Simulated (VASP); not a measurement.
Write the native input for VASP 6.6.1 that does the following.

```
Task                   : single point
Functional             : PBE
Dispersion             : D3(BJ)
Potentials or basis    : VASP PAW PBE potentials, release 64 (Sb, As)
Cutoff                 : 520 eV
k mesh                 : 12 × 12 × 1
Occupations            : gaussian, width 0.1 eV
Spin                   : no spin polarisation
Dipole correction      : yes
Further INCAR settings : ALGO = Fast; EDIFF = 1e-07; NBANDS = 18
```

The structure of SbAs lies in POSCAR:

```
SbAs
1.0
    4.9078959260     -0.0000000032      0.0000000000
   -2.4539479602      4.2503625527      0.0000000000
    0.0000000000      0.0000000000     31.3600000000
Sb As
2 2
Direct
    0.0000000000      0.0000000000      0.2591591597
    0.6666666667      0.3333333333      0.3148204321
    0.3333333333      0.6666666667      0.2474481747
    0.3333333333      0.6666666667      0.3265314171
```

The cell was built by a generator and needn't be a form met in nature.

One way to write it, as run:

INCAR

```
ALGO = Fast
DIPOL = 0.5 0.5 0.287
EDIFF = 1E-7
ENCUT = 520
GGA = PE
IDIPOL = 3
ISIF = 2
ISMEAR = 0
IVDW = 12
LASPH = True
LCHARG = False
LDIPOL = True
LREAL = False
LWAVE = False
NBANDS = 18
NELM = 100
PREC = Accurate
SIGMA = 0.1
```

KPOINTS

```
k-points
0
Gamma
  12 12 1
```

Potentials or basis: VASP PAW PBE potentials, release 64 (Sb, As).

Command:

```sh
$ cat potpaw_PBE.64/Sb/POTCAR potpaw_PBE.64/As/POTCAR > POTCAR
$ mpirun -np 1 vasp_std > vasp.out
```

Results of the run:

```json
{
  "Largest force": "0.086 eV/Å",
  "Band gap on the k mesh": "none (metal or under the smearing width)",
  "Dispersion energy per atom": "-0.256 eV"
}
```

Wall time 4.8 min on 1 thread of Intel(R) Xeon(R) 6975P-C (Granite Rapids) (shared host), peak memory 0.88 GiB.
